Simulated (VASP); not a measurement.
Output of a VASP run:

### OSZICAR
```
       N       E                     dE             d eps       ncg     rms          rms(c)
DAV:   1     0.406942738001E+02    0.40694E+02   -0.56089E+03   580   0.117E+03
DAV:   2    -0.617729090821E+01   -0.46872E+02   -0.45333E+02   726   0.202E+02
DAV:   3    -0.120591912518E+02   -0.58819E+01   -0.58633E+01  1018   0.574E+01
DAV:   4    -0.122694481306E+02   -0.21026E+00   -0.21014E+00   888   0.127E+01
DAV:   5    -0.122728582543E+02   -0.34101E-02   -0.34096E-02   850   0.149E+00    0.400E+00
DAV:   6    -0.119803120039E+02    0.29255E+00   -0.63338E-01   616   0.364E+00    0.308E+00
DAV:   7    -0.119645754733E+02    0.15737E-01   -0.19956E-01   846   0.223E+00    0.185E+00
DAV:   8    -0.119747628387E+02   -0.10187E-01   -0.31189E-02   754   0.124E+00    0.563E-01
DAV:   9    -0.119740828398E+02    0.68000E-03   -0.22417E-03   778   0.265E-01    0.195E-01
DAV:  10    -0.119746229646E+02   -0.54012E-03   -0.11377E-03   630   0.214E-01    0.109E-01
DAV:  11    -0.119746144809E+02    0.84837E-05   -0.60909E-05   862   0.571E-02    0.275E-02
DAV:  12    -0.119746195067E+02   -0.50257E-05   -0.91373E-06   644   0.216E-02    0.535E-03
DAV:  13    -0.119746192318E+02    0.27489E-06   -0.47608E-07   952   0.627E-03    0.535E-03
DAV:  14    -0.119746191165E+02    0.11530E-06   -0.99653E-08   490   0.311E-03    0.128E-03
DAV:  15    -0.119746191829E+02   -0.66399E-07   -0.34809E-08   336   0.185E-03
   1 F= -.12556836E+02 E0= -.12556836E+02  d E =0.000000E+00
```

**OUTCAR**
```
------------------------ aborting loop because EDIFF is reached ----------------------------------------
 Edisp (eV)   -0.58222
  FORCE on cell =-STRESS in cart. coord.  units (eV):
  Direction    XX          YY          ZZ          XY          YZ          ZX
  --------------------------------------------------------------------------------------
  Total       0.00387     0.00387     0.00387     0.00000     0.00000     0.00000
  in kB       0.14162     0.14162     0.14162     0.00000     0.00000     0.00000
  external pressure =        0.14 kB  Pullay stress =        0.00 kB
  volume of cell :       43.80
      direct lattice vectors                 reciprocal lattice vectors
     0.000000000  2.797793646  2.797793646    -0.178712251  0.178712251  0.178712251
     2.797793646  0.000000000  2.797793646     0.178712251 -0.178712251  0.178712251
     2.797793646  2.797793646  0.000000000     0.178712251  0.178712251 -0.178712251
 POSITION                                       TOTAL-FORCE (eV/Angst)
 -----------------------------------------------------------------------------------
      1.39890      1.39890      1.39890         0.000000      0.000000     -0.000000
      4.19669      4.19669      4.19669        -0.000000     -0.000000      0.000000
      0.00000      0.00000      0.00000        -0.000000      0.000000      0.000000
 -----------------------------------------------------------------------------------
    total drift:                                0.000000     -0.000000      0.000000
  FREE ENERGIE OF THE ION-ELECTRON SYSTEM (eV)
  ---------------------------------------------------
  free  energy   TOTEN  =       -12.5568358725 eV

  energy  without entropy=      -12.5568358725  energy(sigma->0) =      -12.55683587

 total charge

# of ion       s       p       d       tot
------------------------------------------
    1        2.024   0.063   0.000   2.087
    2        2.024   0.063   0.000   2.087
    3        1.301   2.514   0.000   3.815
--------------------------------------------------
tot          5.350   2.640   0.000   7.990

 Electric field gradients after diagonalization (V/A^2)
 (convention: |V_zz| > |V_xx| > |V_yy|)
----------------------------------------------------------------------
 ion       V_xx      V_yy      V_zz     asymmetry (V_yy - V_xx)/ V_zz
----------------------------------------------------------------------
   1      -0.005    -0.005     0.009       0.000
   2      -0.005    -0.005     0.009       0.000
   3       0.000     0.000    -0.001       0.000
```
(Selected blocks of OUTCAR.)

File POSCAR:
```
Li2S
1
    0.0000000000     2.7977936455     2.7977936455
    2.7977936455     0.0000000000     2.7977936455
    2.7977936455     2.7977936455     0.0000000000
Li S
2 1
Direct
  0.2500000000   0.2500000000   0.2500000000
  0.7500000000   0.7500000000   0.7500000000
  0.0000000000   0.0000000000   0.0000000000
```

**Question.** Write an INCAR and KPOINTS that could have produced this output.

**Answer.** One answer among several that fit: the input of the run itself, PBE GGA with D3 dispersion (zero damping), plane waves, VASP's PBE PAW potentials (set 64).

**INCAR**
```
# general
SYSTEM = Li2S
PREC   = Accurate
ENCUT  = 520
LREAL  = .False.
LASPH  = .True.

# electronic loop
EDIFF  = 1E-7
NELM   = 100
ALGO   = Normal

# smearing
ISMEAR = -5

# functional
GGA    = PE
IVDW   = 11

# ions
ISIF   = 2

# output
LWAVE  = .False.
LCHARG = .True.
LORBIT = 11
NEDOS  = 601

# other
LEFG   = .True.
```

KPOINTS:
```
Automatic mesh
0
Gamma
8 8 8
0 0 0
```

POTCAR, in this order: Li_sv S (PBE.64 set). Program: vasp_std.

The compound is Li2S in the antifluorite structure. It was relaxed first, which changed the volume by -6 %.
